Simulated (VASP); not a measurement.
Level of theory: HSE06 screened hybrid, VASP's PBE PAW potentials (set 64) (plane waves; VASP).

The input files of a VASP run:

INCAR:
```
SYSTEM = B31CN31
PREC = Normal
ENCUT = 400
EDIFF = 1E-5
NELM = 50
ALGO = Normal
LREAL = Auto
LASPH = .TRUE.
ISMEAR = 0
SIGMA = 0.05
GGA = PE
LWAVE = .FALSE.
LCHARG = .FALSE.
NELMIN = 4
ISYM = 0
NELECT = 251.0
ISPIN = 2
NUPDOWN = 1
MAGMOM = 63*0.0159
LORBIT = 10
HFSCREEN = 0.2
AEXX = 0.25
LHFCALC = .TRUE.
PRECFOCK = Fast
ISIF = 0
```

### KPOINTS
```
Automatic mesh
0
gamma
 1 1 1
0 0 0
```

### POSCAR
```
B31CN31
1
    7.2488848260     0.0000000000     0.0000000000
    0.0000000000     7.2488848260     0.0000000000
    0.0000000000     0.0000000000     7.2488848260
B N C
31 31 1
Direct
  0.4996003893   0.0035726069   0.0033739290
  0.7494378160   0.2522288544   0.0016998554
  0.7490434174   0.0022922123   0.2522975092
  0.0014655628   0.0010379606   0.0006847997
  0.2530967245   0.2503336674   0.0032043042
  0.5011621312   0.5003273069   0.0011042136
  0.7504534314   0.7508603865   0.9991574073
  0.2528002313   0.0031434338   0.2503053360
  0.7499688851   0.5008825313   0.2424057587
  0.5010395646   0.0011837398   0.5001571006
  0.7497388337   0.2425132696   0.5008676531
  0.7506385961   0.9993289860   0.7505762934
  0.0006539332   0.5007126991   0.9993055902
  0.2505657089   0.7515888137   0.0004673152
  0.0007243091   0.2505038256   0.2500593546
  0.2518866863   0.4994047562   0.2520405596
  0.5004212098   0.7509691254   0.2500279564
  0.0006312421   0.9995381659   0.5005471577
  0.2512783602   0.2518089770   0.4996409737
  0.4920662833   0.5006581035   0.5008426186
  0.7501600002   0.7505708352   0.4995493538
  0.2504348517   0.0006644006   0.7512592063
  0.5003777201   0.2504480202   0.7507606162
  0.7501615335   0.5001015192   0.7502611738
  0.0005927492   0.7508445740   0.2503750994
  0.0002898813   0.5000903947   0.4994692502
  0.2490437697   0.7508906341   0.5007331713
  0.0006457824   0.2500941663   0.7505039209
  0.2489139941   0.5010926509   0.7505599558
  0.4990245794   0.7509083683   0.7505473908
  0.0002233900   0.7505007695   0.7501859273
  0.6378425279   0.1154164248   0.1145062975
  0.8773490697   0.3752154788   0.1220281967
  0.8770574752   0.1228054850   0.3746080047
  0.1265535948   0.1259372148   0.1253186130
  0.3661549008   0.3876083779   0.1145268390
  0.6255317394   0.6274194944   0.1218786902
  0.8772240958   0.8741165508   0.1225075226
  0.3657575938   0.1150784370   0.3872746946
  0.8760109461   0.6257402445   0.3748571777
  0.6255592189   0.1226222675   0.6267937509
  0.8755793405   0.3757909752   0.6246330987
  0.8775098072   0.1232782011   0.8731681516
  0.1246470726   0.6265004850   0.1226780732
  0.3760451285   0.8762318382   0.1252222297
  0.1253904820   0.3752253660   0.3746653637
  0.3732142120   0.6267959972   0.3746857778
  0.6254005467   0.8751729651   0.3747261210
  0.1244854363   0.1235682831   0.6258616366
  0.3730928392   0.3753345125   0.6264101257
  0.6263615073   0.6249048836   0.6242581450
  0.8756716849   0.8743163499   0.6243843800
  0.3759840750   0.1257778889   0.8756170605
  0.6254319124   0.3752908244   0.8745612538
  0.8757032390   0.6252167360   0.8736313302
  0.1240936479   0.8737453862   0.3754333771
  0.1246162014   0.6251736749   0.6243221873
  0.3739826179   0.8738016415   0.6262557220
  0.1239475896   0.3764935190   0.8729049036
  0.3738329328   0.6271530343   0.8729814641
  0.6272236894   0.8734762039   0.8728006352
  0.1256274405   0.8753043385   0.8746122653
  0.6373308664   0.3865061651   0.3853151588
```

POTCAR, in this order: B N C (PBE.64 set). Program: vasp_gam. Read from the step before: WAVECAR.

Output

File OUTCAR:
```
 ion  position               nearest neighbor table
   1  0.500  0.004  0.003-  32 1.52  45 1.56  53 1.56  61 1.63
   2  0.749  0.252  0.002-  32 1.52  33 1.55  54 1.57  43 1.61
   3  0.749  0.002  0.252-  32 1.52  34 1.55  48 1.56  38 1.62
   4  0.001  0.001  0.001-  38 1.56  43 1.56  35 1.57  62 1.57
   5  0.253  0.250  0.003-  36 1.52  35 1.56  53 1.57  59 1.61
   6  0.501  0.500  0.001-  36 1.52  37 1.56  54 1.57  60 1.60
   7  0.750  0.751  0.999-  37 1.55  61 1.56  38 1.56  55 1.58
   8  0.253  0.003  0.250-  39 1.52  35 1.57  45 1.57  56 1.60
   9  0.750  0.501  0.242-  37 1.56  63 1.56  33 1.56  40 1.60
  10  0.501  0.001  0.500-  39 1.52  41 1.56  48 1.57  58 1.59
  11  0.750  0.243  0.501-  41 1.55  34 1.56  63 1.57  42 1.60
  12  0.751  0.999  0.751-  61 1.55  41 1.56  43 1.56  52 1.57
  13  0.001  0.501  0.999-  33 1.55  44 1.56  59 1.56  55 1.57
  14  0.251  0.752  0.000-  44 1.56  62 1.57  45 1.57  60 1.57
  15  0.001  0.251  0.250-  46 1.57  35 1.57  34 1.57  33 1.57
  16  0.252  0.499  0.252-  36 1.53  47 1.55  46 1.56  44 1.61
  17  0.500  0.751  0.250-  48 1.56  45 1.57  47 1.57  37 1.58
  18  0.001  1.000  0.501-  34 1.56  49 1.56  52 1.57  56 1.57
  19  0.251  0.252  0.500-  39 1.53  50 1.56  46 1.57  49 1.60
  20  0.492  0.501  0.501-  50 1.55  47 1.55  63 1.58  51 1.60
  21  0.750  0.751  0.500-  52 1.57  51 1.57  48 1.57  40 1.57
  22  0.250  0.001  0.751-  62 1.56  49 1.57  53 1.57  58 1.57
  23  0.500  0.250  0.751-  54 1.56  53 1.56  50 1.58  41 1.58
  24  0.750  0.500  0.750-  54 1.56  55 1.57  51 1.57  42 1.57
  25  0.001  0.751  0.250-  56 1.55  40 1.57  38 1.57  44 1.57
  26  0.000  0.500  0.499-  42 1.57  57 1.57  40 1.57  46 1.57
  27  0.249  0.751  0.501-  56 1.56  58 1.56  57 1.56  47 1.57
  28  0.001  0.250  0.751-  59 1.56  43 1.56  49 1.57  42 1.58
  29  0.249  0.501  0.751-  59 1.56  60 1.56  50 1.57  57 1.57
  30  0.499  0.751  0.751-  60 1.55  58 1.56  61 1.56  51 1.59
  31  0.000  0.751  0.750-  55 1.56  52 1.57  62 1.57  57 1.57
  32  0.638  0.115  0.115-   2 1.52   1 1.52   3 1.52
  33  0.877  0.375  0.122-   2 1.55  13 1.55   9 1.56  15 1.57
  34  0.877  0.123  0.375-   3 1.55  18 1.56  11 1.56  15 1.57
  35  0.127  0.126  0.125-   5 1.56   8 1.57   4 1.57  15 1.57
  36  0.366  0.388  0.115-   6 1.52   5 1.52  16 1.53
  37  0.626  0.627  0.122-   7 1.55   9 1.56   6 1.56  17 1.58
  38  0.877  0.874  0.123-   4 1.56   7 1.56  25 1.57   3 1.62
  39  0.366  0.115  0.387-  10 1.52   8 1.52  19 1.53
  40  0.876  0.626  0.375-  25 1.57  26 1.57  21 1.57   9 1.60
  41  0.626  0.123  0.627-  11 1.55  12 1.56  10 1.56  23 1.58
  42  0.876  0.376  0.625-  26 1.57  24 1.57  28 1.58  11 1.60
  43  0.878  0.123  0.873-  28 1.56  12 1.56   4 1.56   2 1.61
  44  0.125  0.627  0.123-  13 1.56  14 1.56  25 1.57  16 1.61
  45  0.376  0.876  0.125-   1 1.56  17 1.57  14 1.57   8 1.57
  46  0.125  0.375  0.375-  16 1.56  15 1.57  19 1.57  26 1.57
  47  0.373  0.627  0.375-  20 1.55  16 1.55  27 1.57  17 1.57
  48  0.625  0.875  0.375-   3 1.56  17 1.56  21 1.57  10 1.57
  49  0.124  0.124  0.626-  18 1.56  22 1.57  28 1.57  19 1.60
  50  0.373  0.375  0.626-  20 1.55  19 1.56  29 1.57  23 1.58
  51  0.626  0.625  0.624-  21 1.57  24 1.57  30 1.59  20 1.60
  52  0.876  0.874  0.624-  18 1.57  21 1.57  31 1.57  12 1.57
  53  0.376  0.126  0.876-   1 1.56  23 1.56  22 1.57   5 1.57
  54  0.625  0.375  0.875-  23 1.56  24 1.56   2 1.57   6 1.57
  55  0.876  0.625  0.874-  31 1.56  24 1.57  13 1.57   7 1.58
  56  0.124  0.874  0.375-  25 1.55  27 1.56  18 1.57   8 1.60
  57  0.125  0.625  0.624-  27 1.56  26 1.57  29 1.57  31 1.57
  58  0.374  0.874  0.626-  30 1.56  27 1.56  22 1.57  10 1.59
  59  0.124  0.376  0.873-  29 1.56  28 1.56  13 1.56   5 1.61
  60  0.374  0.627  0.873-  30 1.55  29 1.56  14 1.57   6 1.60
  61  0.627  0.873  0.873-  12 1.55   7 1.56  30 1.56   1 1.63
  62  0.126  0.875  0.875-  22 1.56  14 1.57  31 1.57   4 1.57
  63  0.637  0.387  0.385-   9 1.56  11 1.57  20 1.58
 Subroutine IBZKPT returns following result:
 Found      1 irreducible k-points:

 Following reciprocal coordinates:
            Coordinates               Weight
  0.000000  0.000000  0.000000      1.000000
 Subroutine IBZKPT_HF returns following result:
   k-points           NKPTS =      1   k-points in BZ     NKDIM =      1   number of bands    NBANDS=    158
   number of dos      NEDOS =    301   number of ions     NIONS =     63
   total plane-waves  NPLWV =  46656
   dimension x,y,z NGX =    36 NGY =   36 NGZ =   36
...
```

OSZICAR:
```
       N       E                     dE             d eps       ncg     rms          rms(c)
DAV:   1    -0.639398885923E+03   -0.63940E+03   -0.82991E+00   632   0.835E+00    0.293E+00
DAV:   2    -0.639461752079E+03   -0.62866E-01   -0.36100E-01   698   0.163E+00    0.182E+00
DAV:   3    -0.639460304008E+03    0.14481E-02   -0.16898E-01   712   0.104E+00    0.109E+00
DAV:   4    -0.639461479511E+03   -0.11755E-02   -0.43740E-02   736   0.496E-01    0.690E-01
DAV:   5    -0.639462640724E+03   -0.11612E-02   -0.23825E-02   736   0.302E-01    0.402E-01
DAV:   6    -0.639463987558E+03   -0.13468E-02   -0.10348E-02   692   0.165E-01    0.228E-01
DAV:   7    -0.639465240477E+03   -0.12529E-02   -0.77250E-03   716   0.118E-01    0.152E-01
DAV:   8    -0.639466299359E+03   -0.10589E-02   -0.54404E-03   708   0.931E-02    0.116E-01
DAV:   9    -0.639467128686E+03   -0.82933E-03   -0.42968E-03   704   0.813E-02    0.908E-02
DAV:  10    -0.639467804295E+03   -0.67561E-03   -0.31250E-03   716   0.633E-02    0.777E-02
DAV:  11    -0.639468325484E+03   -0.52119E-03   -0.23976E-03   714   0.543E-02    0.679E-02
DAV:  12    -0.639468740486E+03   -0.41500E-03   -0.18932E-03   714   0.472E-02    0.601E-02
DAV:  13    -0.639469062475E+03   -0.32199E-03   -0.14811E-03   724   0.423E-02    0.519E-02
DAV:  14    -0.639469313356E+03   -0.25088E-03   -0.11364E-03   720   0.370E-02    0.458E-02
DAV:  15    -0.639469506413E+03   -0.19306E-03   -0.86935E-04   708   0.323E-02    0.402E-02
DAV:  16    -0.639469654891E+03   -0.14848E-03   -0.66960E-04   716   0.284E-02    0.353E-02
DAV:  17    -0.639469768248E+03   -0.11336E-03   -0.51250E-04   704   0.249E-02    0.307E-02
DAV:  18    -0.639469854496E+03   -0.86247E-04   -0.38962E-04   676   0.218E-02    0.269E-02
DAV:  19    -0.639469919913E+03   -0.65417E-04   -0.29596E-04   690   0.192E-02    0.235E-02
DAV:  20    -0.639469969407E+03   -0.49495E-04   -0.22419E-04   610   0.167E-02    0.205E-02
DAV:  21    -0.639470006837E+03   -0.37430E-04   -0.17087E-04   620   0.149E-02    0.180E-02
DAV:  22    -0.639470035111E+03   -0.28274E-04   -0.12902E-04   544   0.128E-02    0.156E-02
DAV:  23    -0.639470056460E+03   -0.21349E-04   -0.98109E-05   500   0.114E-02    0.137E-02
DAV:  24    -0.639470072603E+03   -0.16143E-04   -0.74671E-05   484   0.999E-03    0.119E-02
DAV:  25    -0.639470084817E+03   -0.12214E-04   -0.56723E-05   450   0.877E-03    0.105E-02
DAV:  26    -0.639470094077E+03   -0.92596E-05   -0.43318E-05   410   0.774E-03
   1 F= -.63947009E+03 E0= -.63947009E+03  d E =-.124396E-16  mag=     1.0000
```

OUTCAR:
```
------------------------ aborting loop because EDIFF is reached ----------------------------------------
  volume of cell :      380.90
      direct lattice vectors                 reciprocal lattice vectors
     7.248884826  0.000000000  0.000000000     0.137952254  0.000000000  0.000000000
     0.000000000  7.248884826  0.000000000     0.000000000  0.137952254  0.000000000
     0.000000000  0.000000000  7.248884826     0.000000000  0.000000000  0.137952254
 POSITION                                       TOTAL-FORCE (eV/Angst)
 -----------------------------------------------------------------------------------
      3.62155      0.02590      0.02446        -0.085040     -0.149816     -0.163934
      5.43259      1.82838      0.01232         0.137054      0.085540     -0.141519
      5.42973      0.01662      1.82888         0.145905     -0.135681      0.049275
      0.01062      0.00752      0.00496        -0.033433     -0.048933     -0.043949
      1.83467      1.81464      0.02323        -0.298009     -0.111615     -0.267357
      3.63287      3.62682      0.00800         0.154305      0.240900     -0.239619
      5.43995      5.44290      7.24278         0.001128      0.011348     -0.042522
      1.83252      0.02279      1.81443        -0.305417     -0.266793     -0.156583
      5.43644      3.63084      1.75717         0.133368      0.225121     -0.079997
      3.63198      0.00858      3.62558         0.170304     -0.225133      0.227291
      5.43477      1.75795      3.63073         0.128197     -0.049679      0.185300
      5.44129      7.24402      5.44084        -0.013096     -0.034984     -0.002645
      0.00474      3.62961      7.24385        -0.060568      0.062363     -0.048591
      1.81632      5.44818      0.00339        -0.097950      0.031159     -0.049804
      0.00525      1.81587      1.81265        -0.055258      0.023018      0.025488
      1.82590      3.62013      1.82701        -0.267025      0.246754      0.114882
      3.62750      5.44369      1.81242        -0.013918      0.009770      0.023968
      0.00458      7.24554      3.62841        -0.072937     -0.035840      0.043892
      1.82149      1.82533      3.62184        -0.258853      0.186551      0.224628
      3.56693      3.62921      3.63055        -0.132720      0.210360      0.191231
      5.43782      5.44080      3.62118         0.039555      0.018712      0.062191
      1.81537      0.00482      5.44579        -0.088117     -0.042694      0.035966
      3.62718      1.81547      5.44218        -0.015046      0.018145      0.014651
      5.43783      3.62518      5.43856         0.040920      0.065259      0.017041
      0.00430      5.44279      1.81494        -0.043329     -0.004735     -0.008706
      0.00210      3.62510      3.62060        -0.018681      0.060137      0.059192
      1.80529      5.44312      3.62976        -0.100195     -0.019763      0.051802
      0.00468      1.81290      5.44032        -0.047185      0.058599     -0.004539
      1.80435      3.63236      5.44072        -0.094435      0.053734     -0.015721
      3.61737      5.44325      5.44063        -0.019523      0.014032      0.003601
      0.00162      5.44029      5.43801        -0.040637      0.008414      0.002857
      4.62365      0.83664      0.83004        -0.047180      0.016745      0.056768
      6.35980      2.71989      0.88457        -0.028594     -0.051565      0.011169
      6.35769      0.89020      2.71549        -0.012378      0.008371     -0.049754
      0.91737      0.91290      0.90842         0.131344      0.012954      0.026508
      2.65421      2.80973      0.83019        -0.034854     -0.036851      0.009528
      4.53441      4.54809      0.88348         0.001391     -0.089608      0.019449
      6.35890      6.33637      0.88804        -0.037378      0.052898      0.053515
      2.65133      0.83419      2.80731        -0.029461     -0.032752     -0.019287
      6.35010      4.53592      2.71730        -0.054821     -0.091774     -0.077180
      4.53461      0.88887      4.54356        -0.004801      0.003294     -0.087237
      6.34697      2.72407      4.52789        -0.036338     -0.104823     -0.071718
      6.36097      0.89363      6.32950        -0.056606      0.038491      0.067654
      0.90355      4.54143      0.88928         0.131543     -0.121073      0.073981
      2.72591      6.35170      0.90772         0.045825      0.060273      0.020087
      0.90894      2.71997      2.71591         0.109176     -0.066537     -0.042449
      2.70539      4.54357      2.71605         0.068512     -0.094483     -0.037715
      4.53346      6.34403      2.71635        -0.041572      0.048694     -0.042702
      0.90238      0.89573      4.53680         0.146905      0.035941     -0.129590
      2.70451      2.72076      4.54077         0.066770     -0.047556     -0.097021
      4.54042      4.52986      4.52518        -0.052497     -0.090229     -0.083201
      6.34764      6.33782      4.52609         0.013874      0.019753     -0.030467
      2.72547      0.91175      6.34725         0.050405      0.011931      0.055335
      4.53368      2.72044      6.33959        -0.030611     -0.048754      0.051306
      6.34787      4.53212      6.33285         0.006602     -0.043598      0.023887
      0.89954      6.33368      2.72147         0.191480      0.132551     -0.061971
      0.90333      4.53181      4.52564         0.068908     -0.040257     -0.031787
      2.71096      6.33409      4.53966         0.078156      0.103432     -0.137618
      0.89848      2.72916      6.32759         0.185548     -0.108639      0.128939
      2.70987      4.54616      6.32814         0.099334     -0.156258      0.120228
      4.54667      6.33173      6.32683        -0.015168      0.070836      0.069701
      0.91066      6.34498      6.33996         0.065642      0.018570      0.019634
      4.61994      2.80174      2.79311         0.231477      0.085772      0.124238
 -----------------------------------------------------------------------------------
    total drift:                               -0.077639     -0.043029      0.072969
  FREE ENERGIE OF THE ION-ELECTRON SYSTEM (eV)
  ---------------------------------------------------
  free  energy   TOTEN  =      -639.4700940770 eV

  energy  without entropy=     -639.4700940770  energy(sigma->0) =     -639.47009408

  exchange ACFDT corr.  =         0.00000000  see jH, gK, PRB 81, 115126

 total charge

# of ion       s       p       d       tot
------------------------------------------
    1        0.677   1.340   0.000   2.016
    2        0.678   1.349   0.000   2.028
    3        0.678   1.348   0.000   2.026
    4        0.675   1.341   0.000   2.016
    5        0.676   1.341   0.000   2.017
    6        0.678   1.352   0.000   2.030
    7        0.678   1.354   0.000   2.032
    8        0.676   1.343   0.000   2.020
    9        0.692   1.394   0.000   2.086
   10        0.678   1.353   0.000   2.031
   11        0.692   1.391   0.000   2.083
   12        0.678   1.353   0.000   2.031
   13        0.678   1.352   0.000   2.029
   14        0.675   1.340   0.000   2.015
   15        0.671   1.331   0.000   2.002
   16        0.678   1.348   0.000   2.026
   17        0.671   1.332   0.000   2.003
   18        0.677   1.350   0.000   2.027
   19        0.678   1.350   0.000   2.028
   20        0.692   1.386   0.000   2.078
   21        0.674   1.340   0.000   2.015
   22        0.674   1.340   0.000   2.014
   23        0.671   1.332   0.000   2.003
   24        0.674   1.340   0.000   2.015
   25        0.680   1.339   0.000   2.020
...
```
(Selected blocks of OUTCAR.)

The cell is charged, with a uniform compensating background. The supercell is sampled at Γ alone, which is coarse: total energies, pressure and levels can be off, energies of defects by several tenths of an eV.

The cell is a supercell with a defect, built from BN (zinc blende): C_N-vac_B, charge +1. The cell's shape comes from a PBE relaxation.
